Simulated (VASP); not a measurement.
# LaSb (P1) in VASP: single point with r2SCAN

Aim: the single point of LaSb with r2SCAN.

Program: VASP 6.6.1. These are calculated values, not measurements. Logs are shortened: lines on timing, memory, paths and dates and some standing lists are left out, and cuts for length are marked.

## Step 1: The cell of the first run

The typed cell holds 2 atoms: a = 5.143 Å, b = 5.143 Å, c = 5.143 Å, α = 60.00°, β = 60.00°, γ = 60.00°.

## Step 2: Single point, r2SCAN

The input, POSCAR:

```
LaSb
1.0
    0.0000000000      3.6369725289      3.6369725289
    3.6369725289      0.0000000000      3.6369725289
    3.6369725289      3.6369725289      0.0000000000
La Sb
1 1
Direct
   -0.0008230747      0.0061764283      0.0011563189
    0.2509389314      0.2429537185      0.2486807345
```

The input, INCAR.step1:

```
  PREC = Accurate
  ENCUT = 520
  ISMEAR = -1
  SIGMA = 0.069
  LREAL = F
  LASPH = T
  NELM = 80
  NBANDS = 15
  GGA = PE
  ALGO = Normal
  EDIFF = 1E-4
  LWAVE = T
  LCHARG = F
```

The input, INCAR.step2:

```
  PREC = Accurate
  ENCUT = 520
  EDIFF = 1E-7
  ISMEAR = -1
  SIGMA = 0.069
  LREAL = F
  LASPH = T
  NELM = 80
  ALGO = Normal
  ISIF = 2
  LWAVE = F
  LCHARG = T
  METAGGA = R2SCAN
  LMIXTAU = T
  LELF = T
  LVHAR = T
  NBANDS = 15
  ISTART = 1
```

The input, KPOINTS:

```
regular mesh
0
Gamma
  4 4 4
```

Potentials or basis: VASP PAW PBE potentials, release 64 (La, Sb).

The run is started by

```console
> cat potpaw_PBE.64/La/POTCAR potpaw_PBE.64/Sb/POTCAR > POTCAR
> cp INCAR.step1 INCAR
> mpirun -np 1 vasp_std > vasp.out
> cp INCAR.step2 INCAR
> mpirun -np 1 vasp_std > vasp.out
```

OUTCAR:

```text
PREC = Accurate
   ENCUT = 520
   EDIFF = 1E-7
   ISMEAR = -1
   LREAL = F
   LASPH = T
   NELM = 80
   ISIF = 2
   METAGGA = R2SCAN
   ISTART = 1

 ion  position               nearest neighbor table
   1  0.999  0.006  0.001-   2 3.09   2 3.14   2 3.16   2 3.21
   2  0.251  0.243  0.249-   1 3.09   1 3.14   1 3.16   1 3.21

  LATTYP: Found a face centered cubic cell.
 ALAT       =     7.2739450578

  Lattice vectors:

 A1 = (   0.0000000000,   3.6369725289,   3.6369725289)
 A2 = (   3.6369725289,   0.0000000000,   3.6369725289)
 A3 = (   3.6369725289,   3.6369725289,   0.0000000000)

Analysis of symmetry for initial positions (statically):
=====================================================================
 Subroutine PRICEL returns:
 Original cell was already a primitive cell.

 Routine SETGRP: Setting up the symmetry group for a
 face centered cubic supercell.

 Subroutine GETGRP returns: Found  1 space group operations
 (whereof  1 operations were pure point group operations)
 out of a pool of 48 trial point group operations.

The static configuration has the point symmetry C_1 .

Analysis of symmetry for dynamics (positions and initial velocities):
=====================================================================
 Subroutine PRICEL returns:
 Original cell was already a primitive cell.

 Routine SETGRP: Setting up the symmetry group for a
 face centered cubic supercell.

 Subroutine GETGRP returns: Found  1 space group operations
 (whereof  1 operations were pure point group operations)
 out of a pool of 48 trial point group operations.

The dynamic configuration has the point symmetry C_1 .

 Subroutine INISYM returns: Found  1 space group operations
 (whereof  1 operations are pure point group operations),
 and found     1 'primitive' translations

----------------------------------------------------------------------------------------

                                     Primitive cell

  volume of cell :      96.2166

  direct lattice vectors                    reciprocal lattice vectors
     0.000000000  3.636972529  3.636972529    -0.137476980  0.137476980  0.137476980
     3.636972529  0.000000000  3.636972529     0.137476980 -0.137476980  0.137476980
     3.636972529  3.636972529  0.000000000     0.137476980  0.137476980 -0.137476980

  length of vectors
     5.143455876  5.143455876  5.143455876     0.238117114  0.238117114  0.238117114

  position of ions in fractional coordinates (direct lattice)
     0.999176925  0.006176428  0.001156319
     0.250938931  0.242953718  0.248680734

  ion indices of the primitive-cell ions
   primitive index   ion index
                 1           1
                 2           2

----------------------------------------------------------------------------------------

 KPOINTS: regular mesh

Automatic generation of k-mesh.
 Grid dimensions read from file:
 generate k-points for:    4    4    4

 Generating k-lattice:

  Cartesian coordinates                     Fractional coordinates (reciprocal lattice)
    -0.034369245  0.034369245  0.034369245     0.250000000  0.000000000  0.000000000
     0.034369245 -0.034369245  0.034369245     0.000000000  0.250000000  0.000000000
     0.034369245  0.034369245 -0.034369245     0.000000000  0.000000000  0.250000000

  Length of vectors
     0.059529279  0.059529279  0.059529279

  Shift w.r.t. Gamma in fractional coordinates (k-lattice)
     0.000000000  0.000000000  0.000000000

 Subroutine IBZKPT returns following result:
 ===========================================

 Found     36 irreducible k-points:

 Following reciprocal coordinates:
            Coordinates               Weight
  0.000000  0.000000  0.000000      1.000000
  0.250000  0.000000  0.000000      2.000000
  0.000000  0.250000  0.000000      2.000000
  0.000000  0.000000  0.250000      2.000000
  0.250000  0.250000  0.250000      2.000000
  0.500000  0.000000  0.000000      1.000000
[... 16 lines left out ...]
  0.250000  0.500000  0.500000      2.000000
  0.500000  0.000000  0.250000      2.000000
 [... further k-points ...]
   k-points           NKPTS =     36   k-points in BZ     NKDIM =     36   number of bands    NBANDS=     15
   number of dos      NEDOS =    301   number of ions     NIONS =      2
   total plane-waves  NPLWV =  64000
   dimension x,y,z NGX =    40 NGY =   40 NGZ =   40
   dimension x,y,z NGXF=    80 NGYF=   80 NGZF=   80
   ions per type =               1   1
   NGX,Y,Z   is equivalent  to a cutoff of  12.93, 12.93, 12.93 a.u.
   NGXF,Y,Z  is equivalent  to a cutoff of  25.86, 25.86, 25.86 a.u.
 SYSTEM =  unknown system
   PREC   = accura    normal or accurate (medium, high low for compatibility)
   ISTART =      1    job   : 0-new  1-cont  2-samecut
   ICHARG =      0    charge: 1-file 2-atom 10-const
   ISPIN  =      1    spin polarized calculation?
   LNONCOLLINEAR =      F non collinear calculations
   LSORBIT =      F    spin-orbit coupling
   LASPH  =      T    aspherical Exc in radial PAW
   ENCUT  =  520.0 eV  38.22 Ry    6.18 a.u.   9.56  9.56  9.56*2*pi/ulx,y,z
   NELM   =     80;   NELMIN=  2; NELMDL=  0     # of ELM steps
   EDIFF  = 0.1E-06   stopping-criterion for ELM
   LREAL  =      F    real-space projection
   EDIFFG = 0.1E-05   stopping-criterion for IOM
   NSW    =      0    number of steps for IOM
   IBRION =     -1    ionic relax: 0-MD 1-quasi-New 2-CG
   NFREE  =      0    steps in history (QN), initial steepest desc. (CG)
   ISIF   =      2    stress and relaxation
   ISYM   =      2    0-nonsym 1-usesym 2-fastsym
   POTIM  = 0.5000    time-step for ionic-motion
   TEBEG  =    0.0;   TEEND  =   0.0 temperature during run
   PSTRESS=    0.0 pullay stress
   NELECT =      16.0000    total number of electrons
   NUPDOWN=      -1.0000    fix difference up-down
   EMIN   =  10.00;   EMAX   =-10.00  energy-range for DOS
   EFERMI =   0.00;   METHOD = LEGACY
   ISMEAR =    -1;   SIGMA  =   0.07  broadening in eV -4-tet -1-fermi 0-gaus
   EFERMI_NEDOS =   21; number of points for ismear=-14 and -15
   IALGO  =     38    algorithm
   IMIX   =      4    mixing-type and parameters
     AMIX     =   0.40;   BMIX     =  1.00
     AMIX_MAG =   1.60;   BMIX_MAG =  1.00
  volume/ion in A,a.u.               =      48.11       324.65
  Fermi-wavevector in a.u.,A,eV,Ry     =   0.900253  1.701232 11.026928  0.810456
  Thomas-Fermi vector in A             =   2.023188
   LORBIT       =      0    0 simple, 1 ext, 2 COOP (PROOUT), +10 PAW based schemes
   METAGGA = R2SCAN    functional components
   LHFCALC =     F    Hartree Fock is set to
   AEXX    =    0.0000 exact exchange contribution
   IVDW    =     0    specifies the selected vdW correction
   LEPSILON=     F    determine dielectric tensor
   LRPA    =     F    only Hartree local field effects (RPA)
 non-spin polarized calculation
  energy-cutoff  :      520.00
  volume of cell :       96.22
 maximum number of plane-waves:      2637
 NGX is ok and might be reduce to    40
   NGX = 19   NGY = 19   NGZ = 19

 number of electron      16.0000000 magnetization

 Free energy of the ion-electron system (eV)
  ---------------------------------------------------
  ext. energy  EPLUGINS =         0.00000000
  ---------------------------------------------------
  free energy    TOTEN  =       -57.36931367 eV

  energy without entropy =      -57.36930660  energy(sigma->0) =      -57.36931014

 E-fermi :   3.9518     XC(G=0):  -8.1301

 val. band max:        3.1778504119   @ k =   0.0000   0.5000   0.5000
 cond. band min:       4.7031026765   @ k =   0.5000   0.2500  -0.2500
 fundamental gap:      1.5252522645
 Fermi energy:         3.9517646016

 k-point     1 :       0.0000    0.0000    0.0000
  band No.  band energies     occupation
      1     -30.4336      2.00000
      2     -13.6602      2.00000
      3     -13.6554      2.00000
      4     -13.6543      2.00000
      5      -4.8650      2.00000
      6       2.1976      2.00000
      7       2.2286      2.00000
      8       2.2684      2.00000
      9       5.2229      0.00000
     10       5.8481      0.00000
     11       5.8491      0.00000
     12       5.8505      0.00000
     13       5.9433      0.00000
     14       5.9442      0.00000
     15       5.9495      0.00000

 k-point     2 :       0.2500    0.0000    0.0000
  band No.  band energies     occupation
      1     -30.4310      2.00000
      2     -13.7228      2.00000
      3     -13.6680      2.00000
      4     -13.6623      2.00000
      5      -4.6322      2.00000
      6       1.9421      2.00000
      7       2.4127      2.00000
      8       2.4169      2.00000
      9       5.5878      0.00000
     10       5.6882      0.00000
     11       5.7031      0.00000
     12       5.8283      0.00000
     13       5.9113      0.00000
     14       5.9148      0.00000
     15       5.9495      0.00000

 k-point     3 :       0.0000    0.2500    0.0000
  band No.  band energies     occupation
      1     -30.4312      2.00000
      2     -13.7169      2.00000
      3     -13.6682      2.00000
      4     -13.6631      2.00000
      5      -4.6477      2.00000
      6       1.9644      2.00000
      7       2.3727      2.00000
      8       2.3755      2.00000
      9       5.6026      0.00000
     10       5.6980      0.00000
     11       5.7082      0.00000
     12       5.8289      0.00000
     13       5.9115      0.00000
     14       5.9135      0.00000
     15       5.9525      0.00000

 k-point     4 :       0.0000    0.0000    0.2500
  band No.  band energies     occupation
      1     -30.4311      2.00000
      2     -13.7208      2.00000
      3     -13.6684      2.00000
      4     -13.6626      2.00000
      5      -4.6366      2.00000
      6       1.9475      2.00000
      7       2.4016      2.00000
      8       2.4058      2.00000
      9       5.5916      0.00000
     10       5.6893      0.00000
     11       5.7065      0.00000
     12       5.8285      0.00000
     13       5.9112      0.00000
     14       5.9147      0.00000
     15       5.9504      0.00000
[... 307 lines left out ...]
 k-point    22 :      -0.2500    0.2500   -0.2500
  band No.  band energies     occupation
      1     -30.4277      2.00000
      2     -13.7695      2.00000
      3     -13.7036      2.00000
      4     -13.6833      2.00000
      5      -4.3404      2.00000
      6       1.8381      2.00000
      7       2.6154      2.00000
      8       2.7904      2.00000
      9       5.1008      0.00000
     10       5.7335      0.00000
     11       5.7771      0.00000
     12       5.8409      0.00000
     13       5.8893      0.00000
     14       5.9374      0.00000
     15       5.9845      0.00000

 k-point    23 :       0.2500    0.5000    0.5000
  band No.  band energies     occupation
      1     -30.4275      2.00000
      2     -13.7824      2.00000
      3     -13.6993      2.00000
      4     -13.6829      2.00000
      5      -4.3136      2.00000
      6       1.8640      2.00000
      7       2.6597      2.00000
      8       2.8699      2.00000
      9       5.0126      0.00000
     10       5.6795      0.00000
     11       5.7728      0.00000
     12       5.8425      0.00000
     13       5.8892      0.00000
     14       5.9365      0.00000
     15       5.9830      0.00000

 k-point    24 :       0.5000    0.0000    0.2500
  band No.  band energies     occupation
      1     -30.4276      2.00000
      2     -13.7776      2.00000
      3     -13.6984      2.00000
      4     -13.6851      2.00000
      5      -4.3250      2.00000
      6       1.8472      2.00000
      7       2.6391      2.00000
      8       2.8468      2.00000
      9       5.0508      0.00000
     10       5.6986      0.00000
     11       5.7713      0.00000
     12       5.8435      0.00000
     13       5.8880      0.00000
     14       5.9372      0.00000
     15       5.9825      0.00000

 [... further k-points ...]
[... 5 lines left out ...]
  --------------------------------------------------------------------------------------
  -------------------------------------------------------------------------------------
  Total        0.0147289      0.0443625      0.0285509      0.3066542      0.4185984      0.0439299
  in kB        0.2452620      0.7387137      0.4754228      5.1063369      6.9704068      0.7315113
  external PRESSURE =       0.4864662 kB  Pullay stress =       0.0000000 kB

 VOLUME and BASIS-vectors are now :
 -----------------------------------------------------------------------------
  energy-cutoff  :      520.00
  volume of cell :       96.22
      direct lattice vectors                 reciprocal lattice vectors
     0.000000000  3.636972529  3.636972529    -0.137476980  0.137476980  0.137476980
     3.636972529  0.000000000  3.636972529     0.137476980 -0.137476980  0.137476980
     3.636972529  3.636972529  0.000000000     0.137476980  0.137476980 -0.137476980

 POSITION                                       TOTAL-FORCE (eV/Angst)
 -----------------------------------------------------------------------------------
      0.02667      3.63818      3.65644        -0.259240     -0.038799     -0.189546
      1.78806      1.81710      1.79627         0.259240      0.038799      0.189546
 -----------------------------------------------------------------------------------
    total drift:                               -0.001386      0.000840      0.001125

  FREE ENERGIE OF THE ION-ELECTRON SYSTEM (eV)
  ---------------------------------------------------
  free  energy   TOTEN  =       -57.3693136731 eV

  energy  without entropy=      -57.3693066016  energy(sigma->0) =      -57.36931014
```

It took 2.7 min on 1 thread of Intel Xeon 6975P-C (Granite Rapids), shared host; peak memory 0.3 GiB.

Results:

```
Free energy            : -57.3693 eV
Pressure               : 0.0 GPa
Largest force          : 0.323 eV/Å
Band gap on the k mesh : 1.53 eV (least direct gap 1.53 eV)
```

Forces on the atoms (eV/Å):
```
La  -0.259 -0.039 -0.190
Sb   0.259  0.039  0.190
```

Stress tensor (GPa, compression positive):
```
0.02 0.51 0.07
0.51 0.07 0.70
0.07 0.70 0.05
```

Levels at points of the mesh, in eV from the valence-band top:
| k point | band 6 | band 7 | band 8 | band 9 | band 10 | band 11 |
| --- | --- | --- | --- | --- | --- | --- |
| (0.00, 0.00, 0.00) | -0.98 | -0.95 | -0.91 | 2.04 | 2.67 | 2.67 |
| (0.50, 0.00, 0.00) | -1.21 | -0.64 | -0.58 | 2.43 | 2.55 | 2.56 |
| (0.00, 0.50, 0.00) | -1.21 | -0.69 | -0.65 | 2.47 | 2.56 | 2.58 |
| (0.00, 0.00, 0.50) | -1.21 | -0.66 | -0.60 | 2.45 | 2.55 | 2.56 |
| (0.50, 0.50, 0.50) | -1.21 | -0.58 | -0.54 | 2.39 | 2.55 | 2.56 |
| (0.50, 0.50, 0.00) | -1.68 | -0.05 | -0.01 | 1.60 | 2.51 | 2.63 |
| (0.00, 0.50, 0.50) | -1.68 | -0.05 | 0.00 | 1.60 | 2.51 | 2.63 |
| (0.50, 0.00, 0.50) | -1.68 | -0.03 | -0.02 | 1.60 | 2.51 | 2.63 |

Caveat: the structure was generated, so it needn't be the stable form of LaSb; the PAW data sets were made with another functional, which shifts forces and pressure a little; spin-orbit coupling is left out, which moves the levels of the heavy elements.
